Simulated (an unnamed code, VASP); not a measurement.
**CaI2: VASP beside the unnamed code**

Aim: how closely do two programs agree when they are given the same cell, functional and k mesh? Of the first pair: The structure shown is the start of the unnamed-code relaxation below; VASP solves that cell, so the two are compared at the walk's first step.

Program: the unnamed code. Level of theory: plane waves, with VASP 6.6.1 beside it; PBE. Results are calculated unless marked as measured.

**1. The structure**

The cell holds 3 atoms: 1 Ca and 2 I. Its edges and angles: a = 4.078 Å, b = 4.078 Å, c = 35.200 Å, α = 90.0°, β = 90.0°, γ = 120.0°. Vacuum lies along c.

**2. The unnamed code: relaxation, PBE**

The unnamed code runs on its default PAW (the set named soft_2) files.

The two programs are compared at the cell with which this relaxation starts, whose forces are those of its first step.

The input, input.yaml:

```yaml
crystal:
  lattice:
    - [4.07751534, 0.0, 0.0]
    - [-2.03875767, 3.5312318688, 0.0]
    - [0.0, 0.0, 35.2]
  atoms:
    - { symbol: Ca, position: [0.3333333333, 0.6666666667, 0.5] }
    - { symbol: I, position: [0.6666666667, 0.3333333333, 0.5565510807] }
    - { symbol: I, position: [0.6666666667, 0.3333333333, 0.4434489193] }
  periodic: [true, true, false]
kpoints:
  mp_grid: { grid: [6, 6, 1] }
hamiltonian:
  xc: pbe
scf:
  occupations: { method: fermi_dirac, width: 0.02 }
relax:
  f_tol: 0.01
  max_steps: 100
  cell: {}
output:
  write_density: true
  write_potential: true
  elf: true
  volumetric_format: npy
```

Started as:

```console
$ dft run input.yaml --threads 4 --pin off --max-ram 13824MiB --backend cpu --events-out ev --progress --plain --runs-dir out
```

Numbers of over 12 decimals in the logs are rounded to 6 here.

The program printed:

```text
Engine: dft, aarch64-unknown-linux-gnu
Pseudopotentials: kind: paw
Pseudopotential: Ca, paw, valence charge 10, recommended cutoff 420 eV (normal), Ca.paw
Pseudopotential: I, paw, valence charge 17, recommended cutoff 420 eV (normal), I.paw
Functional definition: PBE
  parameter kappa = 0.804
  parameter beta = 0.066725
  exchange = pbe_x(kappa = kappa, mu = beta*pi^2/3)
  correlation = pbe_c(beta = beta)
Crystal: 3 atoms, lattice volume = 506.833 Å³
Basis set: ecut = 420 eV, 9885 PW (Γ), exchange–correlation on 60×60×480 points (8 copies of the dense FFT grid, shifted against one another)
Bands: 27, of which v1, the nominal top of the filled ones, is band 22 counted from 1 (21 counted from 0)
Symmetry: 12 space group operations
Space group: P-6m2 (ITA 187), of the structure as read, at distance tolerance 8.0e-5 Å
k-points: 7 of 36 (time reversal used)
Non-local potential: Ca, projectors of the file, l = 0: 3, l = 1: 2, l = 2: 2
Non-local potential: I, projectors of the file, l = 0: 2, l = 1: 2, l = 2: 2, l = 3: 2
PAW form: soft (Blöchl's): semilocal exchange-correlation on the pseudo side does not see the compensation charge
PAW one-centre angular grid: Ca, 110 points (default); XC on 64 Gauss nodes
PAW one-centre angular grid: I, 590 points (default); XC on 64 Gauss nodes
Initial density: superposition of atomic densities (neutral atoms: chi_scale 0, normalization atom), corrected by the library's trained network
Initial wavefunctions: pseudopotential atomic-orbital guess
Functional: x = pbe(κ = 0.804, μ = 0.219515), c = pbe(β = 0.066725)
SCF iter   1: F=—  HF=-16847.103537 eV  |F-HF|=—  |Δ(HF+E_count)|=         —  Δρ=7.74e-4  dr2=1.15e-2  ethr=1.77e-3  ⟨swp⟩=23.6  Hψ=1839  notcnv=0
preconditioner: auto → Resta (q_TF=auto, 1.815 Å⁻¹)  ε∞=1.6  [insulator: Δε(μ)=2.728 eV  Ē_g=8.768 eV  σ=0.020 eV  W_gap=1.00  n_scr=50 (ndim 8)  ℏωp=6.6 eV  f_vac=0.773  D(μ)=0.00/eV (n_scr^D=0)  ε∞_Penn≈1.6  vacuum switching on, ρ_ref=5.6e-3 e/Å³]
SCF iter   2: F=—  HF=-16847.103441 eV  |F-HF|=—  |Δ(HF+E_count)|=   9.66e-5  Δρ=4.12e-4  dr2=3.21e-3  ethr=2.62e-5  ⟨swp⟩=5.3  Hψ=545  notcnv=0  defer=8
SCF iter   3: F=—  HF=-16847.103150 eV  |F-HF|=—  |Δ(HF+E_count)|=   2.91e-4  Δρ=1.97e-4  dr2=2.50e-4  ethr=7.30e-6  ⟨swp⟩=3.7  Hψ=364  notcnv=0  defer=7
SCF iter   4: F=—  HF=-16847.104030 eV  |F-HF|=—  |Δ(HF+E_count)|=   8.80e-4  Δρ=3.41e-5  dr2=8.80e-6  ethr=5.68e-7  ⟨swp⟩=3.4  Hψ=342  notcnv=0  defer=7
SCF iter   5: F=—  HF=-16847.104088 eV  |F-HF|=—  |Δ(HF+E_count)|=   5.80e-5  Δρ=8.21e-6  dr2=3.48e-7  ethr=2.00e-8  ⟨swp⟩=3.6  Hψ=411  notcnv=0  defer=7
SCF iter   6: F=-16847.104089 eV  HF=-16847.104089 eV  |F-HF|=1.65e-7  |Δ(HF+E_count)|=   9.20e-7  Δρ=2.17e-6  dr2=2.96e-8  ethr=2.27e-10  ⟨swp⟩=13.9  Hψ=1540  notcnv=0
SCF 1 converged in 6 iterations: F = -16847.104089 eV  dr2 = 2.96e-8
  greatest PAW one-centre occupation: 0.999 electrons in one spin orbital (limit 2), on the I atom at site 2 (counted from 0), in its partial waves of l = 2
relax step   1: F+E_penalty+E_count = -16847.10408934 eV  Δ(F+E_penalty+E_count) = +0.000e0 eV  max|allowed force component| = 1.642e-1 eV/Å  Δτ_max = 0.0000 Å  P = +3.260 N/m  Ω = 506.833 Å³  fix = [c, alpha, beta]  reactions: c +0.000 N/m  (6 SCF iters, dr2 threshold 1.00e-7 eV, accepted)
[...]
relax step   5: F+E_penalty+E_count = -16847.29467804 eV  Δ(F+E_penalty+E_count) = -2.422e-3 eV  max|allowed force component| = 5.787e-3 eV/Å  Δτ_max = 0.0150 Å  P = +0.086 N/m  Ω = 580.961 Å³  energy of the carried Pulay correction = -1.256e-3 eV  fix = [c, alpha, beta]  reactions: c +0.000 N/m  (9 SCF iters, accepted)
[...]
relax step   6: F+E_penalty+E_count = -16847.29488658 eV  Δ(F+E_penalty+E_count) = -2.085e-4 eV  max|allowed force component| = 8.155e-4 eV/Å  Δτ_max = 0.0038 Å  P = +0.003 N/m  Ω = 583.990 Å³  energy of the carried Pulay correction = -1.304e-3 eV  fix = [c, alpha, beta]  reactions: c +0.000 N/m  (6 SCF iters, dr2 threshold 9.39e-9 eV, accepted)
[...]
relax step   7: F+E_penalty+E_count = -16847.29617647 eV  Δ(F+E_penalty+E_count) = -1.290e-3 eV  max|allowed force component| = 8.232e-4 eV/Å  Δτ_max = 0.0000 Å  P = +0.014 N/m  Ω = 583.990 Å³  fix = [c, alpha, beta]  reactions: c +0.000 N/m  stress off target by 1.36e-2 N/m on what of the cell is left free  SCF on the basis re-selected at this cell (its energy is not comparable with the rows above)  (9 SCF iters)
basis re-selected at this cell: Δ(F+E_penalty+E_count) = -1.290e-3 eV, ΔP = +0.011 N/m vs the last step (what re-selecting the basis moved, of the pressure what is left beyond the Pulay correction that the steps carried, after the strain that the cell walked since its last selection, with what the two solves' SCF thresholds leave and, on support functions, any second-order correction that the steps lacked; it is no m [...]
SCF converged after 9 iterations
Free energy (F): -16847.296176 eV
Harris-Foulkes:  -16847.296176 eV  (|F-HF|=3.64e-11)
Internal energy: -16847.296176 eV  (E = F + TS)
E sigma→0 (E₀):  -16847.296176 eV
Fermi energy:    -5.070662 eV
--- Per-component energies (eV) ---
  E_band       = -1420.772558
  E_kinetic    = 654.503204
  E_local      = -76173.341516  (includes V_loc(G=0)·N_el)
  E_nonlocal   = -117.445530
  E_hartree    = 37771.447307
  E_xc         = -393.244110
  E_vxc        = -428.158353  (∫ρ·V_xc dr)
  E_paw        = -10491.716494  (= ΣΔE_a)
  E_vpaw       = -899.224887  (= ΣTr[D̂ρ^β])
  E_aug_tail   = -0.000028  (compensation charges beyond the density's cutoff)
  E_ewald      = 31902.500991
  E_smearing   = -0.000000  (= −TS)
  E_closure    = 0.000000  (closes the sum)
  Σ components = -16847.296176   (vs F -16847.296176, Δ=0.00e0)
--- Forces (eV/Å), atoms counted from 1 ---
  atom   1  Ca    -0.00000000     0.00000000    -0.00000000
  atom   2  I     -0.00000000     0.00000000     0.00082320
  atom   3  I     -0.00000000     0.00000000    -0.00082320
  max |Σ_I F_I| component: 3.35e-17 eV/Å
--- 2D stress c σ (N/m, compression-positive) ---
        0.013573      -0.000000       0.000000
       -0.000000       0.013573       0.000000
        0.000000       0.000000       0.000000
  P = ½ c Tr σ = 0.0136 N/m
--- Band table (eV; the first three rows and the last of 7) ---
  k-point 0: bands = [... 18 lower, -7.0346, -7.0346, -6.7263, -6.7263, -2.5416, -2.3895, -1.8879, -1.8879, ... 1 higher]
  k-point 1: bands = [... 18 lower, -7.2755, -7.0988, -7.0003, -6.8871, -2.7342, -1.8292, -1.8019, -1.7869, ... 1 higher]
  k-point 2: bands = [... 18 lower, -8.0931, -7.2248, -7.1686, -6.9364, -3.2417, -1.6086, -1.4748, -1.4704, ... 1 higher]
  k-point 6: bands = [... 18 lower, -8.2565, -8.2111, -7.9125, -6.8817, -2.7821, -1.7814, -1.1579, -1.0192, ... 1 higher]
--- Relaxed structure (6 steps of the walk, 5 accepted, 1 SCFs on fresh bases) ---
  F+E_penalty+E_count = -16847.29617647 eV   max|allowed force component| = 8.232e-4 eV/Å   (the final SCF, on the basis selected at the relaxed cell)
  cell:  # Å, volume = 583.9898 Å³
    - [4.376894, 0, 0.0]
    - [-2.188447, 3.790501, 0.0]
    - [0.0, 0.0, 35.2]
  atoms:
    - { symbol: Ca, position: [0.333333, 0.666667, 0.5] }
    - { symbol: I, position: [0.666667, 0.333333, 0.555272] }
    - { symbol: I, position: [0.666667, 0.333333, 0.444728] }
```

It took 17 s on 4 threads of Arm Neoverse V1, shared host; peak memory 0.83 GiB.

**3. VASP: single point, PBE, start cell, pair 1**

The same cell, functional, mesh and smearing now go to VASP, with its own data sets.

Lines of VASP's logs that name or quote its potential files are left out.

The input, INCAR:

```
SYSTEM = CaI2
PREC = Accurate
ENCUT = 400
EDIFF = 1E-06
NELM = 120
ISMEAR = -1
SIGMA = 0.02
LREAL = .FALSE.
ALGO = Normal
GGA = PE
NBANDS = 18
LORBIT = 11
LWAVE = .FALSE.
LCHARG = .FALSE.
ISIF = 2
LDIPOL = .TRUE.
IDIPOL = 3
DIPOL = 0.5 0.5 0.5
LVHAR = .TRUE.
LASPH = .TRUE.
GGA_COMPAT = .FALSE.
EFERMI = MIDGAP
NELMDL = -8
```

The input, POSCAR:

```
CaI2
1.0
    4.0775150000      0.0000000000      0.0000000000
   -2.0387580000      3.5312320000      0.0000000000
    0.0000000000      0.0000000000     35.2000000000
Ca I
1 2
Direct
    0.3333334623      0.6666667611      0.5000000000
    0.6666667830      0.3333332389      0.5565510795
    0.6666667830      0.3333332389      0.4434489205
```

The input, KPOINTS:

```
Automatic mesh
0
Gamma
6 6 1
0 0 0
```

The projector-augmented-wave data sets are Ca_sv and I (PBE family, release 64).

Started as:

```console
$ mpirun -np 1 vasp_std
```

The program printed:

```text
[banner, memory and clock lines left out]
running    1 mpi-ranks, on    1 nodes
 distrk:  each k-point on    1 cores,    1 groups
 distr:  one band on    1 cores,    1 groups

 POSCAR found type information on POSCAR CaI
 POSCAR found :  2 types and       3 ions
 LDA part: xc-table for (Slater+PW92), standard interpolation
 POSCAR, INCAR and KPOINTS ok, starting setup
 FFT: planning ... GRIDC
 FFT: planning ... GRID_SOFT
 FFT: planning ... GRID
 WAVECAR not read
 entering main loop
       N       E                     dE             d eps       ncg     rms          rms(c)
DAV:   1     0.135882509983E+03    0.13588E+03   -0.80605E+03   332   0.735E+02
DAV:   2     0.653370520050E+01   -0.12935E+03   -0.12713E+03   348   0.176E+02
DAV:   3    -0.920764991589E+01   -0.15741E+02   -0.15710E+02   456   0.539E+01
DAV:   4    -0.950047240005E+01   -0.29282E+00   -0.29146E+00   352   0.930E+00
DAV:   5    -0.952439441518E+01   -0.23922E-01   -0.23889E-01   456   0.183E+00
DAV:   6    -0.952459859441E+01   -0.20418E-03   -0.20402E-03   360   0.214E-01
DAV:   7    -0.952460643131E+01   -0.78369E-05   -0.78350E-05   406   0.368E-02
DAV:   8    -0.952460660893E+01   -0.17762E-06   -0.17747E-06   352   0.598E-03    0.547E+00
DAV:   9    -0.939895148877E+01    0.12566E+00   -0.19703E-01   334   0.266E+00    0.301E+00
DAV:  10    -0.937563072983E+01    0.23321E-01   -0.18176E-01   358   0.248E+00    0.806E-01
DAV:  11    -0.937831645209E+01   -0.26857E-02   -0.17665E-02   342   0.867E-01    0.367E-01
DAV:  12    -0.937837867102E+01   -0.62219E-04   -0.85402E-04   392   0.160E-01    0.137E-01
DAV:  13    -0.937831774174E+01    0.60929E-04   -0.10423E-03   310   0.186E-01    0.341E-02
DAV:  14    -0.937836142620E+01   -0.43684E-04   -0.12464E-04   360   0.554E-02    0.350E-02
DAV:  15    -0.937849662662E+01   -0.13520E-03   -0.89265E-05   292   0.396E-02    0.327E-02
DAV:  16    -0.937857132221E+01   -0.74696E-04   -0.31313E-05   320   0.244E-02    0.677E-03
DAV:  17    -0.937878696926E+01   -0.21565E-03   -0.28693E-05   328   0.173E-02    0.327E-03
DAV:  18    -0.937883412988E+01   -0.47161E-04   -0.53212E-06   346   0.759E-03    0.500E-03
DAV:  19    -0.937889843142E+01   -0.64302E-04   -0.23854E-06   320   0.582E-03    0.374E-03
DAV:  20    -0.937890611520E+01   -0.76838E-05   -0.69403E-08   282   0.127E-03    0.176E-03
DAV:  21    -0.937892618456E+01   -0.20069E-04   -0.36082E-07   272   0.208E-03    0.141E-03
DAV:  22    -0.937892770347E+01   -0.15189E-05   -0.48610E-08   280   0.730E-04    0.347E-04
DAV:  23    -0.937893088404E+01   -0.31806E-05   -0.59927E-08   250   0.721E-04    0.168E-04
DAV:  24    -0.937893128147E+01   -0.39743E-06   -0.45376E-10   214   0.199E-04
   1 F= -.93789313E+01 E0= -.93789313E+01  d E =0.000000E+00
```

[end of part 1 of 2]

[Lines on the potential files, build, host, timing and source positions are cut from VASP's logs without a mark.]

[Logs are printed without paths, hosts, clocks, repeated set-up lines and the standing remarks that a program may print on its own settings, such as how far it seeks lower states.]

[Hosts, paths, dates, database ids (printed as entryN), source tags and the programs' standing remarks are cut or masked in the printed files.]

[VASP runs that did not converge can be left out without a line of their own.]
